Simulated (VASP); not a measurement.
A convergence study with VASP on MoSi₂ (MoSi2 type): a few settings are varied, all else stays as given below, so the limit is that of these other settings. The cell's lengths are 1 % over those of the tabulated start and one atom is moved, so it is off equilibrium.

```xyz
3
Lattice="-1.6211 1.6211 3.9642 1.6211 -1.6211 3.9642 1.6211 1.6211 -3.9642" Properties=species:S:1:pos:R:3 pbc="T T T"
Si     0.0000     0.0000     5.2725
Si     0.0000     0.0000     2.6560
Mo     0.0606     0.0000     0.0000
```

All values below come from PBE GGA, VASP's PBE PAW potentials (set 64) (plane waves; VASP 6.6.1). The last row used: LREAL = Auto, 600 eV cut-off, 11×11×11 Γ-centred mesh, first-order Methfessel-Paxton smearing of 0.10 eV, potentials Si Mo_sv.

```csv
setting,E (eV/atom),pressure (GPa),largest force (eV/Å),plane waves
"ENCUT = 300, LREAL = .FALSE., PREC = Normal",?,-4.37,0.510,511
"ENCUT = 400, LREAL = .FALSE., PREC = Normal",-7.7433,-4.46,0.507,779
"ENCUT = 500, LREAL = .FALSE., PREC = Normal",-7.7442,-4.07,0.507,1079
"ENCUT = 600, LREAL = .FALSE., PREC = Normal",-7.7442,-4.11,0.506,1418
"ENCUT = 300, LREAL = .FALSE., PREC = Accurate",-7.7389,-4.37,0.510,511
"ENCUT = 400, LREAL = .FALSE., PREC = Accurate",-7.7433,-4.46,0.507,779
"ENCUT = 500, LREAL = .FALSE., PREC = Accurate",-7.7442,-4.07,0.507,1079
"ENCUT = 600, LREAL = .FALSE., PREC = Accurate",-7.7442,-4.11,0.506,1418
"ENCUT = 300, LREAL = Auto, PREC = Normal",?,?,0.510,511
"ENCUT = 400, LREAL = Auto, PREC = Normal",-7.7437,-4.48,0.507,779
"ENCUT = 500, LREAL = Auto, PREC = Normal",-7.7444,-4.05,0.506,1079
"ENCUT = 600, LREAL = Auto, PREC = Normal",-7.7444,-4.09,0.506,1418
"ENCUT = 300, LREAL = Auto, PREC = Accurate",-7.7391,-4.38,0.510,511
"ENCUT = 400, LREAL = Auto, PREC = Accurate",-7.7437,-4.45,0.507,779
"ENCUT = 500, LREAL = Auto, PREC = Accurate",-7.7446,-4.08,0.506,1079
"ENCUT = 600, LREAL = Auto, PREC = Accurate",-7.7445,-4.11,0.506,1418
```

Problem. Fill in the missing entries.

Solution. 
- ENCUT = 300, LREAL = Auto, PREC = Normal, E (eV/atom): -7.7399
- ENCUT = 300, LREAL = Auto, PREC = Normal, pressure (GPa): -4.39
- ENCUT = 300, LREAL = .FALSE., PREC = Normal, E (eV/atom): -7.7390

Left out are rungs that failed or repeat a setting and relaxations that didn't move; long series are thinned to 24 rows.

The compound is MoSi2 in the MoSi2 type structure. The cell was not relaxed at this level, forces remain on its atoms.
